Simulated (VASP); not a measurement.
Method: PBE GGA, VASP's PBE PAW potentials (set 64) (plane waves; VASP).

Input for VASP

KPOINTS:
```
Automatic mesh
0
Gamma
12 12 12
0 0 0
```

### INCAR
```
SYSTEM = FeCo
PREC = Accurate
ENCUT = 400
EDIFF = 1E-6
NELM = 100
ALGO = Normal
LREAL = .FALSE.
LASPH = .TRUE.
ISMEAR = 1
SIGMA = 0.1
GGA = PE
LMAXMIX = 4
ISPIN = 2
LORBIT = 10
LWAVE = .FALSE.
LCHARG = .FALSE.
IBRION = 2
ISIF = 3
NSW = 60
EDIFFG = -0.01
```

File POSCAR:
```
FeCo
1
    2.8390300000     0.0000000000     0.0000000000
    0.0000000000     2.8390300000     0.0000000000
    0.0000000000     0.0000000000     2.8390300000
Fe Co
1 1
Direct
  0.0000000000   0.0000000000   0.0000000000
  0.5000000000   0.5000000000   0.5000000000
```

POTCAR, in this order: Fe Co (PBE.64 set). Program: vasp_std. The INCAR's line for the spin-polarised start is left out here.

The resulting files:

**OSZICAR**
```
       N       E                     dE             d eps       ncg     rms          rms(c)
DAV:   1     0.738516013028E+02    0.73852E+02   -0.67950E+03  4856   0.128E+03
DAV:   2    -0.151757541287E+02   -0.89027E+02   -0.82684E+02  4716   0.250E+02
DAV:   3    -0.171874938361E+02   -0.20117E+01   -0.19754E+01  5298   0.542E+01
DAV:   4    -0.172091986495E+02   -0.21705E-01   -0.21699E-01  6144   0.454E+00
DAV:   5    -0.172095384163E+02   -0.33977E-03   -0.33976E-03  5434   0.506E-01    0.154E+01
DAV:   6    -0.156286043932E+02    0.15809E+01   -0.14546E+01  4860   0.746E+01    0.851E+00
DAV:   7    -0.156203418552E+02    0.82625E-02   -0.22034E+00  5820   0.364E+01    0.848E+00
DAV:   8    -0.154699259385E+02    0.15042E+00   -0.15874E+00  5442   0.324E+01    0.471E+00
DAV:   9    -0.154200331753E+02    0.49893E-01   -0.24097E-01  6116   0.117E+01    0.197E+00
DAV:  10    -0.154071802272E+02    0.12853E-01   -0.19707E-02  6650   0.336E+00    0.388E-01
DAV:  11    -0.154073186869E+02   -0.13846E-03   -0.21901E-03  6280   0.626E-01    0.183E-01
DAV:  12    -0.154073219443E+02   -0.32574E-05   -0.20254E-04  6860   0.385E-01    0.500E-02
DAV:  13    -0.154073224703E+02   -0.52599E-06   -0.42792E-05  7656   0.119E-01    0.237E-02
DAV:  14    -0.154073224118E+02    0.58474E-07   -0.77484E-06  3954   0.541E-02
   1 F= -.15407322E+02 E0= -.15407760E+02  d E =-.154073E+02  mag=     4.5355
```

### OUTCAR
```
------------------------ aborting loop because EDIFF is reached ----------------------------------------
  FORCE on cell =-STRESS in cart. coord.  units (eV):
  Direction    XX          YY          ZZ          XY          YZ          ZX
  --------------------------------------------------------------------------------------
  Total        0.0056509      0.0056509      0.0056509      0.0000000      0.0000000     -0.0000000
  in kB        0.3956569      0.3956569      0.3956569      0.0000000      0.0000000     -0.0000000
  external PRESSURE =       0.3956569 kB  Pullay stress =       0.0000000 kB
  volume of cell :       22.88
      direct lattice vectors                 reciprocal lattice vectors
     2.839030000  0.000000000  0.000000000     0.352232981  0.000000000  0.000000000
     0.000000000  2.839030000  0.000000000     0.000000000  0.352232981  0.000000000
     0.000000000  0.000000000  2.839030000     0.000000000  0.000000000  0.352232981
  FREE ENERGIE OF THE ION-ELECTRON SYSTEM (eV)
  ---------------------------------------------------
  free  energy   TOTEN  =       -15.4073224118 eV

  energy  without entropy=      -15.4086349828  energy(sigma->0) =      -15.40775994

 total charge

# of ion       s       p       d       tot
------------------------------------------
    1        0.475   0.535   6.152   7.162
    2        0.486   0.517   7.238   8.242
--------------------------------------------------
tot          0.962   1.052  13.390  15.403

 magnetization (x)

# of ion       s       p       d       tot
------------------------------------------
    1        0.001  -0.041   2.822   2.782
    2       -0.010  -0.051   1.828   1.767
--------------------------------------------------
tot         -0.009  -0.092   4.650   4.549

 reached required accuracy - stopping structural energy minimisation
```
(Selected blocks of OUTCAR.)

The run has a spin-polarised start.

The structure comes from a computed database's FeCo entry (Pm-3m); how it stands against other phases isn't given here. The cell was free to relax at this level, but the starting cell already met the force criterion, so the run stopped after one step with the cell unchanged.
